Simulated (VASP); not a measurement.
Computed with r2SCAN meta-GGA, VASP's PBE PAW potentials (set 64) (plane waves; VASP).

Input for VASP

### POSCAR
```
Bi
1
    4.0258772264    -2.2080068123    -0.0057377998
    4.0258772264     2.2080068123    -0.0057377998
    2.8200598784    -0.0000000000     3.6235723666
Bi
2
Direct
  0.2380230403   0.2380230403   0.2380230404
  0.7619769597   0.7619769597   0.7619769596
```

**INCAR**
```
SYSTEM  =  Bi
PREC  =  Accurate; ENCUT  =  500; LREAL  =  F
LASPH  =  T
EDIFF  =  1E-6; NELM  =  100; ALGO  =  Normal
LMAXMIX  =  4; LMIXTAU  =  T
ISMEAR  =  0; SIGMA  =  0.05
METAGGA  =  R2SCAN
IBRION  =  2; NSW  =  40; ISIF  =  3
EDIFFG  =  -0.02; PSTRESS  =  50
LWAVE  =  F; LCHARG  =  F
```

File KPOINTS:
```
Automatic mesh
0
Gamma
7 7 7
0 0 0
```

POTCAR, in this order: Bi_d (PBE.64 set). Program: vasp_std.

What VASP printed:

### OUTCAR
```
 ion  position               nearest neighbor table
   1  0.238  0.238  0.238-   2 3.03   2 3.03   2 3.03   2 3.36   2 3.36   2 3.36
   2  0.762  0.762  0.762-   1 3.03   1 3.03   1 3.03   1 3.36   1 3.36   1 3.36
  LATTYP: Found a trigonal (rhomboedric) cell.
 ALAT       =     4.5916243801
 COS(alpha) =     0.5375143837
 Subroutine PRICEL returns:
 Original cell was already a primitive cell.
 Subroutine GETGRP returns: Found 12 space group operations
The static configuration has the point symmetry D_3d.
The dynamic configuration has the point symmetry D_3d.
 Subroutine INISYM returns: Found 12 space group operations
 Subroutine IBZKPT returns following result:
 Found     44 irreducible k-points:

 Following reciprocal coordinates:
            Coordinates               Weight
  0.000000  0.000000  0.000000      1.000000
  0.142857  0.000000  0.000000      6.000000
  0.285714  0.000000 -0.000000      6.000000
  0.428571  0.000000  0.000000      6.000000
  0.142857  0.142857  0.000000      6.000000
  0.285714  0.142857 -0.000000     12.000000
  0.428571  0.142857  0.000000     12.000000
 -0.428571  0.142857  0.000000     12.000000
...
```

### OSZICAR
```
       N       E                     dE             d eps       ncg     rms          rms(c)
DAV:   1     0.188576424437E+03    0.18858E+03   -0.16831E+04  1672   0.196E+03
DAV:   2    -0.987879106092E+02   -0.28736E+03   -0.28246E+03  1675   0.471E+02
DAV:   3    -0.122821449429E+03   -0.24034E+02   -0.23538E+02  1973   0.160E+02
DAV:   4    -0.123729159276E+03   -0.90771E+00   -0.90562E+00  1920   0.332E+01
DAV:   5    -0.123780210089E+03   -0.51051E-01   -0.51049E-01  2304   0.690E+00    0.150E+00
DAV:   6    -0.116991550783E+03    0.67887E+01   -0.22410E+00  1825   0.264E+01    0.974E-01
DAV:   7    -0.116773746245E+03    0.21780E+00   -0.20897E-01  1696   0.565E+00    0.548E-01
DAV:   8    -0.116937717990E+03   -0.16397E+00   -0.13815E-01  1672   0.274E+00    0.123E-01
DAV:   9    -0.116895672295E+03    0.42046E-01   -0.50428E-02  1678   0.233E+00    0.114E-01
DAV:  10    -0.116898399685E+03   -0.27274E-02   -0.93615E-03  1681   0.854E-01    0.967E-02
DAV:  11    -0.116881877480E+03    0.16522E-01   -0.13826E-02  1756   0.171E+00    0.916E-02
DAV:  12    -0.116898684076E+03   -0.16807E-01   -0.77459E-03  1678   0.927E-01    0.292E-02
DAV:  13    -0.116899277789E+03   -0.59371E-03   -0.17295E-04  1936   0.147E-01    0.190E-02
DAV:  14    -0.116899807445E+03   -0.52966E-03   -0.29452E-04  1687   0.201E-01    0.496E-03
DAV:  15    -0.116899839674E+03   -0.32229E-04   -0.36473E-05  1730   0.610E-02    0.213E-03
DAV:  16    -0.116899850893E+03   -0.11219E-04   -0.39512E-06  1383   0.186E-02    0.144E-03
DAV:  17    -0.116899855811E+03   -0.49174E-05   -0.66354E-06  1326   0.235E-02    0.654E-04
DAV:  18    -0.116899856846E+03   -0.10357E-05   -0.16046E-06  1321   0.162E-02    0.500E-04
DAV:  19    -0.116899856883E+03   -0.36899E-07   -0.69250E-08   845   0.344E-03
   1 F= -.11488720E+03 E0= -.11488720E+03  d E =-.114887E+03
       N       E                     dE             d eps       ncg     rms          rms(c)
DAV:   1    -0.116968923576E+03   -0.69067E-01   -0.15843E+00  1849   0.193E+01    0.114E+00
DAV:   2    -0.116931963453E+03    0.36960E-01   -0.84273E-02  1921   0.490E+00    0.536E-01
DAV:   3    -0.116922094830E+03    0.98686E-02   -0.36603E-02  2174   0.313E+00    0.989E-02
DAV:   4    -0.116919950167E+03    0.21447E-02   -0.85581E-03  1675   0.854E-01    0.417E-02
DAV:   5    -0.116923142301E+03   -0.31921E-02   -0.22410E-03  1672   0.400E-01    0.187E-02
DAV:   6    -0.116923098125E+03    0.44176E-04   -0.18179E-04  1736   0.184E-01    0.145E-02
DAV:   7    -0.116923168981E+03   -0.70855E-04   -0.65175E-05  1672   0.933E-02    0.497E-03
DAV:   8    -0.116923178939E+03   -0.99580E-05   -0.71332E-06  1374   0.283E-02    0.113E-03
DAV:   9    -0.116923177286E+03    0.16525E-05   -0.13275E-06  1324   0.150E-02    0.935E-04
DAV:  10    -0.116923179198E+03   -0.19119E-05   -0.84672E-07  1112   0.134E-02    0.219E-04
DAV:  11    -0.116923179229E+03   -0.31097E-07   -0.14078E-07   839   0.601E-03
   2 F= -.11488868E+03 E0= -.11488868E+03  d E =-.147478E-02
       N       E                     dE             d eps       ncg     rms          rms(c)
DAV:   1    -0.116920895297E+03    0.22839E-02   -0.40210E-02  1846   0.302E+00    0.183E-01
DAV:   2    -0.116919933124E+03    0.96217E-03   -0.21719E-03  1873   0.790E-01    0.861E-02
DAV:   3    -0.116919688931E+03    0.24419E-03   -0.93688E-04  2174   0.502E-01    0.161E-02
DAV:   4    -0.116919647261E+03    0.41670E-04   -0.20466E-04  1684   0.132E-01    0.650E-03
DAV:   5    -0.116919717895E+03   -0.70634E-04   -0.59431E-05  1675   0.660E-02    0.276E-03
DAV:   6    -0.116919717924E+03   -0.29410E-07   -0.61301E-06  1676   0.305E-02
   3 F= -.11488873E+03 E0= -.11488873E+03  d E =-.152813E-02
       N       E                     dE             d eps       ncg     rms          rms(c)
DAV:   1    -0.116926581373E+03   -0.68635E-02   -0.64422E-01  1822   0.773E+00    0.607E-01
DAV:   2    -0.116918178285E+03    0.84031E-02   -0.29701E-02  1801   0.281E+00    0.363E-01
DAV:   3    -0.116914437084E+03    0.37412E-02   -0.10757E-02  2199   0.198E+00    0.595E-02
DAV:   4    -0.116914488567E+03   -0.51483E-04   -0.33440E-03  1705   0.723E-01    0.341E-02
DAV:   5    -0.116915031510E+03   -0.54294E-03   -0.61235E-04  1675   0.250E-01    0.117E-02
DAV:   6    -0.116915071937E+03   -0.40427E-04   -0.93159E-05  1706   0.120E-01    0.635E-03
DAV:   7    -0.116915095937E+03   -0.24000E-04   -0.37814E-05  1672   0.678E-02    0.378E-03
DAV:   8    -0.116915102889E+03   -0.69516E-05   -0.86097E-06  1603   0.340E-02    0.965E-04
DAV:   9    -0.116915104135E+03   -0.12464E-05   -0.11196E-06  1082   0.151E-02    0.839E-04
DAV:  10    -0.116915104200E+03   -0.64835E-07   -0.22528E-07   845   0.715E-03
   4 F= -.11488994E+03 E0= -.11488994E+03  d E =-.120494E-02
       N       E                     dE             d eps       ncg     rms          rms(c)
DAV:   1    -0.116914504689E+03    0.59945E-03   -0.69519E-02  1822   0.256E+00    0.199E-01
DAV:   2    -0.116913590067E+03    0.91462E-03   -0.31596E-03  1801   0.959E-01    0.119E-01
DAV:   3    -0.116913178474E+03    0.41159E-03   -0.11977E-03  2167   0.670E-01    0.201E-02
DAV:   4    -0.116913186032E+03   -0.75583E-05   -0.38682E-04  1708   0.250E-01    0.114E-02
DAV:   5    -0.116913250589E+03   -0.64556E-04   -0.69855E-05  1678   0.853E-02    0.402E-03
DAV:   6    -0.116913255116E+03   -0.45268E-05   -0.11016E-05  1696   0.415E-02    0.221E-03
DAV:   7    -0.116913257567E+03   -0.24516E-05   -0.44062E-06  1473   0.235E-02    0.131E-03
DAV:   8    -0.116913258467E+03   -0.89938E-06   -0.10956E-06  1274   0.128E-02
   5 F= -.11489002E+03 E0= -.11489002E+03  d E =-.128234E-02
       N       E                     dE             d eps       ncg     rms          rms(c)
DAV:   1    -0.116912166323E+03    0.10912E-02   -0.28424E-02  2495   0.150E+00    0.689E-02
DAV:   2    -0.116912081533E+03    0.84790E-04   -0.52742E-04  1919   0.332E-01    0.319E-02
DAV:   3    -0.116912030711E+03    0.50822E-04   -0.22313E-04  2131   0.208E-01    0.670E-03
DAV:   4    -0.116912022836E+03    0.78742E-05   -0.17240E-04  1672   0.949E-02    0.547E-03
DAV:   5    -0.116912054267E+03   -0.31431E-04   -0.13290E-05  1536   0.244E-02    0.267E-03
DAV:   6    -0.116912062521E+03   -0.82536E-05   -0.11914E-05  1326   0.260E-02    0.910E-04
DAV:   7    -0.116912062509E+03    0.12092E-07   -0.98229E-07  1028   0.123E-02
   6 F= -.11489008E+03 E0= -.11489008E+03  d E =-.609173E-04
```

File OUTCAR:
```
------------------------ aborting loop because EDIFF is reached ----------------------------------------
  FORCE on cell =-STRESS in cart. coord.  units (eV):
  Direction    XX          YY          ZZ          XY          YZ          ZX
  --------------------------------------------------------------------------------------
  Total        2.0091971      2.0185669      2.0175334      0.0000000      0.0000000     -0.0031136
  in kB       49.6837433     49.9154396     49.8898846      0.0000000      0.0000000     -0.0769933
  external PRESSURE =      -0.1703108 kB  Pullay stress =      50.0000000 kB
  volume of cell :       64.79
      direct lattice vectors                 reciprocal lattice vectors
     3.984634717 -2.226891396 -0.030929596     0.124743414 -0.224528237 -0.095153636
     3.984634717  2.226891396 -0.030929596     0.124743414  0.224528237 -0.095153636
     2.768504137  0.000000000  3.629421530     0.002126104  0.000000000  0.273904220
 POSITION                                       TOTAL-FORCE (eV/Angst)
 -----------------------------------------------------------------------------------
      2.55388      0.00000      0.84851         0.016539      0.000000      0.005495
      8.18389      0.00000      2.71905        -0.016539     -0.000000     -0.005495
 -----------------------------------------------------------------------------------
    total drift:                                0.000000     -0.000000      0.000000
  FREE ENERGIE OF THE ION-ELECTRON SYSTEM (eV)
  ---------------------------------------------------
  free  energy   TOTEN  =      -116.9120625086 eV

  energy  without entropy=     -116.9120625086  energy(sigma->0) =     -116.91206251
  enthalpy is  TOTEN    =      -114.8900760342 eV   P V=        2.0219864745

 reached required accuracy - stopping structural energy minimisation
```
(Selected blocks of OUTCAR.)

**CONTCAR**
```
Bi
   1.00000000000000
     3.9846347165442566   -2.2268913962232135   -0.0309295958743753
     3.9846347165442566    2.2268913962232135   -0.0309295958743753
     2.7685041374302322    0.0000000000000000    3.6294215303460162
  Bi
     2
Direct
     0.2378406329005292    0.2378406329005292    0.2378406329985500
     0.7621593670994710    0.7621593670994710    0.7621593670014499
```

The compound is Bi in the a7 structure. This run relaxes it under an external pressure of 5 GPa, without spin–orbit coupling. Real bismuth has already changed to other phases at this pressure, so the result is a compressed a7 cell and not the stable phase. Symmetry was kept, so distortions that lower it aren't found.
